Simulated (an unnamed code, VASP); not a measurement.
# Cross-check of ZrSeS (1T-ZrSSe bilayer, AA) between VASP and the unnamed code, part 2 of 2

One calculation is typed for both programs; each brings its own data sets. How far apart do they land? Of the first pair: The structure shown is the start of the unnamed-code relaxation below; VASP solves that cell, so the two are compared at the walk's first step.

VASP 6.6.1 and the unnamed code.

So far: Starting point; the unnamed code: relaxation, PBE with D3(BJ).

## 3. VASP: single point, PBE with D3(BJ), start cell, pair 1

Level of this step: PBE with D3(BJ); plane waves and PAW (Se, Zr_sv, S) (VASP).

The same cell, functional, mesh and smearing now go to VASP, with its own data sets.

Lines of VASP's logs that name or quote its potential files are left out.

INCAR

```
SYSTEM = ZrSeS
PREC = Accurate
ENCUT = 400
EDIFF = 1E-06
NELM = 120
ISMEAR = -1
SIGMA = 0.05
LREAL = .FALSE.
ALGO = Normal
GGA = PE
IVDW = 12
NBANDS = 30
LASPH = .TRUE.
LORBIT = 11
LWAVE = .FALSE.
LCHARG = .FALSE.
ISIF = 2
LDIPOL = .TRUE.
IDIPOL = 3
DIPOL = 0.5 0.5 0.501
LVHAR = .TRUE.
GGA_COMPAT = .FALSE.
EFERMI = MIDGAP
NELMDL = -8
KPAR = 2
```

POSCAR

```
ZrSeS
1.0
    3.7400000000      0.0000000000      0.0000000000
   -1.8700000000      3.2389350000      0.0000000000
    0.0000000000      0.0000000000     50.3545160000
Se Zr S
2 2 2
Direct
    0.6666666667      0.3333333333      0.4041345567
    0.6666666667      0.3333333333      0.5302852678
    0.0000000000      1.0000000000      0.4393782873
    0.0000000000      1.0000000000      0.5655289984
    0.3333333334      0.6666666666      0.4697147322
    0.3333333334      0.6666666666      0.5958654433
```

KPOINTS

```
Automatic mesh
0
Gamma
12 12 1
0 0 0
```

PAW data sets: Se, Zr_sv and S (PBE family, release 64).

Started as:

```bash
$ mpirun -np 2 vasp_std
```

Numbers of over 12 decimals in the logs are rounded to 6 here.

Log:

```text
[banner, memory and clock lines left out]
running    2 mpi-ranks, on    1 nodes
 distrk:  each k-point on    1 cores,    2 groups
 distr:  one band on    1 cores,    1 groups

 POSCAR found type information on POSCAR SeZrS
 POSCAR found :  3 types and       6 ions
 LDA part: xc-table for (Slater+PW92), standard interpolation
|                                                                             |
|           W    W    AA    RRRRR   N    N  II  N    N   GGGG   !!!           |
|           W    W   A  A   R    R  NN   N  II  NN   N  G    G  !!!           |
|           W    W  A    A  R    R  N N  N  II  N N  N  G       !!!           |
|           W WW W  AAAAAA  RRRRR   N  N N  II  N  N N  G  GGG   !            |
|           WW  WW  A    A  R   R   N   NN  II  N   NN  G    G                |
|           W    W  A    A  R    R  N    N  II  N    N   GGGG   !!!           |
|                                                                             |
|     One of the lattice vectors is very long (>50 A), but AMIN is rather     |
|     large. This can spoil convergence since charge sloshing might occur     |
|     along the long lattice vector. If problems with convergence are         |
|     observed, try to decrease AMIN to a smaller value (e.g. 0.01).          |
|     Note: This warning only applies if the self-consistency cycle is        |
|     used.                                                                   |
|                                                                             |

 POSCAR, INCAR and KPOINTS ok, starting setup
 FFT: planning ... GRIDC
 FFT: planning ... GRID_SOFT
 FFT: planning ... GRID
 WAVECAR not read
 entering main loop
       N       E                     dE             d eps       ncg     rms          rms(c)
DAV:   1     0.411185265236E+03    0.41119E+03   -0.17076E+04  1404   0.970E+02
DAV:   2     0.127032695041E+02   -0.39848E+03   -0.39081E+03  1678   0.260E+02
DAV:   3    -0.409775113348E+02   -0.53681E+02   -0.53253E+02  1560   0.918E+01
DAV:   4    -0.447632526840E+02   -0.37857E+01   -0.37747E+01  1872   0.212E+01
DAV:   5    -0.448656497865E+02   -0.10240E+00   -0.10230E+00  1622   0.332E+00
DAV:   6    -0.448682682240E+02   -0.26184E-02   -0.26180E-02  1708   0.580E-01
DAV:   7    -0.448683715081E+02   -0.10328E-03   -0.10328E-03  1764   0.983E-02
DAV:   8    -0.448683770353E+02   -0.55272E-05   -0.55269E-05  1666   0.214E-02    0.172E+01
DAV:   9    -0.407933658993E+02    0.40750E+01   -0.16966E+01  1248   0.174E+01    0.852E+00
DAV:  10    -0.406750240461E+02    0.11834E+00   -0.19819E+00  1634   0.621E+00    0.352E+00
DAV:  11    -0.406713225466E+02    0.37015E-02   -0.37107E-01  1488   0.350E+00    0.129E+00
DAV:  12    -0.406717671061E+02   -0.44456E-03   -0.86732E-02  1376   0.188E+00    0.493E-01
DAV:  13    -0.406717597744E+02    0.73317E-05   -0.14534E-02  1490   0.637E-01    0.328E-01
DAV:  14    -0.406715169537E+02    0.24282E-03   -0.22856E-03  1722   0.300E-01    0.160E-01
[...]
DAV:  22    -0.406716505130E+02   -0.30641E-04   -0.73451E-07   716   0.331E-03    0.282E-03
DAV:  23    -0.406716825639E+02   -0.32051E-04   -0.28148E-06   974   0.444E-03    0.123E-03
DAV:  24    -0.406717065002E+02   -0.23936E-04   -0.50234E-07   760   0.234E-03    0.180E-03
DAV:  25    -0.406717156293E+02   -0.91291E-05   -0.20646E-07   694   0.125E-03    0.999E-04
DAV:  26    -0.406717265975E+02   -0.10968E-04   -0.25455E-07   728   0.138E-03    0.472E-04
DAV:  27    -0.406717288389E+02   -0.22414E-05   -0.41417E-08   570   0.691E-04    0.316E-04
DAV:  28    -0.406717317263E+02   -0.28874E-05   -0.71473E-08   624   0.708E-04    0.210E-04
DAV:  29    -0.406717323471E+02   -0.62083E-06   -0.17053E-08   570   0.440E-04
   1 F= -.42431060E+02 E0= -.42430361E+02  d E =-.139804E-02
```

Hardware: 2 MPI ranks of Intel Xeon Platinum 8259CL at 2.50GHz (Skylake/Cascade Lake), shared host.

Parts of OUTCAR (step 3):

```text
ion  position               nearest neighbor table
   1  0.667  0.333  0.404-   3 2.80   3 2.80   3 2.80
   2  0.667  0.333  0.530-   4 2.80   4 2.80   4 2.80
   3  0.000  0.000  0.439-   5 2.64   5 2.64   5 2.64   1 2.80   1 2.80   1 2.80
   4  0.000  0.000  0.566-   6 2.64   6 2.64   6 2.64   2 2.80   2 2.80   2 2.80
   5  0.333  0.667  0.470-   3 2.64   3 2.64   3 2.64
   6  0.333  0.667  0.596-   4 2.64   4 2.64   4 2.64

  LATTYP: Found a hexagonal cell.
 ALAT       =     3.7400000000
 C/A-ratio  =    13.4637743316

 Subroutine GETGRP returns: Found  6 space group operations
 (whereof  6 operations were pure point group operations)

The static configuration has the point symmetry C_3v.

 Found     19 irreducible k-points:

   k-points           NKPTS =     19   k-points in BZ     NKDIM =     19   number of bands    NBANDS=     30

   dimension x,y,z NGX =    24 NGY =   24 NGZ =  336
   dimension x,y,z NGXF=    48 NGYF=   48 NGZF=  672

   ENCUT  =  400.0 eV  29.40 Ry    5.42 a.u.   6.10  6.10 82.12*2*pi/ulx,y,z

   NELECT =      48.0000    total number of electrons

 k-points in reciprocal lattice and weights: Automatic mesh
   0.00000000  0.00000000  0.00000000       0.007
   0.08333333 -0.00000000  0.00000000       0.042
   0.16666667  0.00000000  0.00000000       0.042
   0.25000000  0.00000000  0.00000000       0.042
   0.33333333 -0.00000000  0.00000000       0.042
   0.41666667 -0.00000000  0.00000000       0.042
   0.50000000  0.00000000  0.00000000       0.021
   0.08333333  0.08333333  0.00000000       0.042
   0.16666667  0.08333333  0.00000000       0.083
[...]
0.33333333  0.25000000  0.00000000       0.083
   0.33333333  0.33333333  0.00000000       0.014

 dipolmoment           0.000000      0.000000      0.009281 electrons x Angstroem

 average (electrostatic) potential at core
       1 -60.7282       2 -60.7189       3 -87.9596       4 -87.9198       5 -94.3058
       6 -94.2104

 E-fermi :  -3.1264

 k-point     1 :       0.0000    0.0000    0.0000
  band No.  band energies     occupation
    ...
     20      -4.1507      2.00000
     21      -3.3242      1.96246
     22      -3.3242      1.96246
     23      -3.2436      1.82484
     24      -3.2436      1.82483
     25      -2.1177      0.00000
     26      -2.1177      0.00000
     27      -2.0703      0.00000
     28      -2.0703      0.00000
     29      -1.8248      0.00000
    ...

 k-point     2 :       0.0833   -0.0000    0.0000
  band No.  band energies     occupation
    ...
     20      -4.1145      2.00000
     21      -3.8082      2.00000
     22      -3.7490      1.99999
     23      -3.5322      1.99940
     24      -3.4456      1.99663
     25      -2.0948      0.00000
     26      -2.0494      0.00000
     27      -1.8890      0.00000
     28      -1.8423      0.00000
     29      -1.6769      0.00000
    ...

 k-point     3 :       0.1667    0.0000    0.0000
  band No.  band energies     occupation
    ...
     20      -4.7661      2.00000
     21      -4.3886      2.00000
     22      -3.9953      2.00000
     23      -3.8760      2.00000
     24      -3.7846      2.00000
     25      -2.2584      0.00000
     26      -2.2043      0.00000
     27      -1.4853      0.00000
     28      -1.4384      0.00000
     29      -1.3992      0.00000
    ...

 Edisp (eV)   -1.75933

  Total      -5.83679    -5.83679    -9.58955     0.00000    -0.00000     0.00000
  in kB     -15.33106   -15.33106   -25.18817     0.00000    -0.00000     0.00000
  external pressure =      -18.62 kB  Pullay stress =        0.00 kB

  energy-cutoff  :      400.00
  volume of cell :      609.98
      direct lattice vectors                 reciprocal lattice vectors
     3.740000000  0.000000000  0.000000000     0.267379679  0.154371730  0.000000000
    -1.870000000  3.238935000  0.000000000     0.000000000  0.308743460  0.000000000
     0.000000000  0.000000000 50.354516000     0.000000000  0.000000000  0.019859192

 POSITION                                       TOTAL-FORCE (eV/Angst)
 -----------------------------------------------------------------------------------
      1.87000      1.07964     20.35000        -0.000000      0.000000      1.375353
      1.87000      1.07964     26.70226         0.000000      0.000000      1.316083
      0.00000      0.00000     22.12468        -0.000000     -0.000000      0.039592
      0.00000      0.00000     28.47694         0.000000      0.000000     -0.026022
      0.00000      2.15929     23.65226        -0.000000      0.000000     -1.320479
      0.00000      2.15929     30.00452         0.000000     -0.000000     -1.384526
 -----------------------------------------------------------------------------------
    total drift:                               -0.000001      0.000000     -0.000212

  FREE ENERGIE OF THE ION-ELECTRON SYSTEM (eV)
  ---------------------------------------------------
  free  energy   TOTEN  =       -42.4310598449 eV

  energy  without entropy=      -42.4296618064  energy(sigma->0) =      -42.43036083

 vacuum level on the upper side and lower side of the slab         2.553         2.415

 total charge
# of ion       s       p       d       tot
------------------------------------------
    1        1.469   2.333   0.023   3.824
    2        1.470   2.330   0.024   3.824
    3        2.160   5.999   1.374   9.532
    4        2.160   5.999   1.372   9.531
    5        1.348   2.361   0.000   3.709
    6        1.346   2.364   0.000   3.710
--------------------------------------------------
tot          9.952  21.385   2.794  34.130

[... 3 further parts left out ...]
```

## 4. Comparison

Known differences besides the potentials themselves: the unnamed code cuts the interaction across the vacuum, VASP repeats the sheet with a dipole correction (LDIPOL); the data sets hold 68 valence electrons in the unnamed code (on its default PAW (the set named soft_2) files) and 48 in VASP; the cutoff is 420 eV in the unnamed code and 400 eV in VASP. Total energies have different zeros and are not compared.

Forces (eV/Å; atoms numbered as in POSCAR):

| atom | unnamed code x, y, z | VASP x, y, z |
| --- | --- | --- |
| Se1 | 0.000, 0.000, 1.388 | 0.000, 0.000, 1.375 |
| Se2 | 0.000, 0.000, 1.328 | 0.000, 0.000, 1.316 |
| Zr3 | 0.000, 0.000, 0.035 | 0.000, 0.000, 0.040 |
| Zr4 | 0.000, 0.000, -0.030 | 0.000, 0.000, -0.026 |
| S5 | 0.000, 0.000, -1.328 | 0.000, 0.000, -1.320 |
| S6 | 0.000, 0.000, -1.393 | 0.000, 0.000, -1.385 |

The forces differ by 5.1 meV/Å r.m.s., which is 0.8 % of the r.m.s. force of 0.636 eV/Å (both taken over all components). Where the cell holds vacuum, a pressure given here is an average over it and none of the material.

## 5. The unnamed code: relaxation, PBE with D3(BJ)

This run makes the geometry at which the two programs are then compared.

The structure compared here is the end of the unnamed-code relaxation.

This is the run of step 2 again, met here at its other cell.

## 6. VASP: single point, PBE with D3(BJ), relaxed cell, pair 2

The same cell, functional, mesh and smearing now go to VASP, with its own data sets.

INCAR is that of step 3.

POSCAR

```
ZrSeS
1.0
    3.6937319027      0.0000000000      0.0000000000
   -1.8468659513      3.1988656625      0.0000000000
    0.0000000000      0.0000000000     50.3545155593
Se Zr S
2 2 2
Direct
    0.6666666667      0.3333333333      0.4110326825
    0.6666666667      0.3333333333      0.5283865136
    0.0000000000      1.0000000000      0.4437923803
    0.0000000000      1.0000000000      0.5610663092
    0.3333333334      0.6666666666      0.4716522851
    0.3333333334      0.6666666666      0.5889771085
```

KPOINTS is that of step 3.

Started as:

```bash
$ mpirun -np 2 vasp_std
```

Log:

```text
[banner, memory and clock lines left out]
running    2 mpi-ranks, on    1 nodes
[...]
LDA part: xc-table for (Slater+PW92), standard interpolation
 [... a notice as in an earlier step ...]

 POSCAR, INCAR and KPOINTS ok, starting setup
[...]
entering main loop
       N       E                     dE             d eps       ncg     rms          rms(c)
DAV:   1     0.404087403139E+03    0.40409E+03   -0.17377E+04  1444   0.974E+02
DAV:   2     0.116197843847E+02   -0.39247E+03   -0.38270E+03  1636   0.260E+02
DAV:   3    -0.409934422060E+02   -0.52613E+02   -0.52222E+02  1622   0.909E+01
DAV:   4    -0.445053087382E+02   -0.35119E+01   -0.34981E+01  1818   0.209E+01
[...]
DAV:  27    -0.409690074516E+02   -0.34778E-05   -0.82570E-08   668   0.665E-04    0.280E-04
DAV:  28    -0.409690090260E+02   -0.15745E-05   -0.46210E-08   630   0.522E-04    0.134E-04
DAV:  29    -0.409690095333E+02   -0.50722E-06   -0.18560E-08   570   0.309E-04
   1 F= -.42878035E+02 E0= -.42877942E+02  d E =-.185000E-03
```

Parts of OUTCAR (step 6):

```text
 Edisp (eV)   -1.90903

  Total      -0.03139    -0.03139     0.01388    -0.00000     0.00000    -0.00000
  in kB      -0.08453    -0.08453     0.03738    -0.00000     0.00000    -0.00000
  external pressure =       -0.04 kB  Pullay stress =        0.00 kB

 POSITION                                       TOTAL-FORCE (eV/Angst)
 -----------------------------------------------------------------------------------
      1.84687      1.06629     20.69735        -0.000000     -0.000000     -0.019745
      1.84687      1.06629     26.60665         0.000000     -0.000000     -0.019706
      0.00000      0.00000     22.34695        -0.000000      0.000000      0.008058
      0.00000      0.00000     28.25222         0.000000      0.000000      0.008215
      0.00000      2.13258     23.74982         0.000000      0.000000      0.011073
      0.00000      2.13258     29.65766        -0.000000     -0.000000      0.012105
 -----------------------------------------------------------------------------------
    total drift:                               -0.000001      0.000000     -0.000021

  FREE ENERGIE OF THE ION-ELECTRON SYSTEM (eV)
  ---------------------------------------------------
  free  energy   TOTEN  =       -42.8780346699 eV

  energy  without entropy=      -42.8778496702  energy(sigma->0) =      -42.87794217

[... 1 part as in an earlier step ...]

[... 2 further parts left out ...]
[key lines of the parts left out:]
E-fermi :  -2.9984
```

## 7. Side by side

What differs besides the data sets and the points named for the pairs above, as far as they apply: the data sets hold 68 valence electrons in the unnamed code (on its default PAW (the set named soft_2) files) and 48 in VASP. Total energies have different zeros and are not compared.

The two programs side by side:

| quantity | unnamed code | VASP | difference |
| --- | --- | --- | --- |
| gap on the k mesh (eV) | 0.529 | 0.525 | +0.004 |

The largest component of a force difference here is 18 meV/Å. A gap on the mesh is an upper bound, since the band edges may lie between its points. Where the cell holds vacuum, a pressure given here is an average over it and none of the material.

## 8. Summary of results

| Quantity | Value |
| --- | --- |
| r.m.s. force difference (single point, PBE with D3(BJ), start cell, pair 1) | 0.80 % of the r.m.s. force |
| difference in gap on the k mesh (single point, PBE with D3(BJ), relaxed cell, pair 2) | 0.0038 eV |
| r.m.s. force difference (single point, PBE with D3(BJ), relaxed cell, pair 2) | 7.4 meV/Å |

What this shows: The r.m.s. force difference is 7.4 meV/Å (single point, PBE with D3(BJ), relaxed cell, pair 2), within the 12 meV/Å picked in this series as the mark of a large difference. The data sets hold unlike numbers of valence electrons (68 in the unnamed code and 48 in VASP), so part of the differences may come from the potentials. How closely two codes agree says nothing of how well the functional describes the real material.

[Lines on the potential files, build, host, timing and source positions are cut from VASP's logs without a mark.]

[Logs are printed without paths, hosts, clocks, repeated set-up lines and the standing remarks that a program may print on its own settings, such as how far it seeks lower states.]

[Hosts, paths, dates, database ids (printed as entryN), source tags and the programs' standing remarks are cut or masked in the printed files.]

[VASP runs that did not converge can be left out without a line of their own.]
